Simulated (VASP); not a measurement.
Level of theory: PBE GGA, VASP's PBE PAW potentials (set 64) (plane waves; VASP).

VASP input:

### POSCAR
```
PbO2
1.0
  5.0687934908   0.0000000000   0.0000000000
  0.0000000000   5.0687934908   0.0000000000
  0.0000000000   0.0000000000   3.4552715652
Pb O
2 4
direct
  1.0000000000   1.0000000000   0.0000000000
  0.5000000000   0.5000000000   0.5000000000
  0.3077796410   0.3077796410   0.0000000000
  0.8077796410   0.1922203590   0.5000000000
  0.1922203590   0.8077796410   0.5000000000
  0.6922203590   0.6922203590   1.0000000000
```

KPOINTS:
```
Automatic
0
gamma
  5 5 7
```

INCAR:
```
# general
SYSTEM  = PbO2
PREC    = Accurate
ENCUT   = 620
LREAL   = .FALSE.
LASPH   = .TRUE.

# electronic loop
EDIFF   = 1E-6
NELM    = 100
ALGO    = Normal
LMAXMIX = 4

# smearing
ISMEAR  = 0
SIGMA   = 0.05

# functional
GGA     = PE

# ions
IBRION  = 2
NSW     = 40
ISIF    = 3
EDIFFG  = -0.02

# output
LWAVE   = .FALSE.
LCHARG  = .FALSE.
```

POTCAR, in this order: Pb_d O (PBE.64 set). Program: vasp_std.

Predict the energy per atom (σ→0), volume per atom.

energy per atom (σ→0): -5.313 eV/atom
volume per atom: 14.79 Å³/atom

File OSZICAR:
```
...
   1 F= -.31877727E+02 E0= -.31877624E+02  d E =-.318777E+02
       N       E                     dE             d eps       ncg     rms          rms(c)
DAV:   1    -0.318789088288E+02   -0.11823E-02   -0.82460E-02  1835   0.248E+00    0.181E-01
DAV:   2    -0.318783654270E+02    0.54340E-03   -0.29561E-03  1944   0.571E-01    0.101E-01
DAV:   3    -0.318780352787E+02    0.33015E-03   -0.69577E-04  2119   0.346E-01    0.175E-02
DAV:   4    -0.318780426360E+02   -0.73573E-05   -0.12357E-04  1728   0.944E-02    0.774E-03
DAV:   5    -0.318780431418E+02   -0.50580E-06   -0.42650E-06  1601   0.309E-02
   2 F= -.31878043E+02 E0= -.31877950E+02  d E =-.316488E-03
```

The compound is PbO2 in the rutile structure. This run relaxes it. Symmetry was kept, so distortions that lower it aren't found.
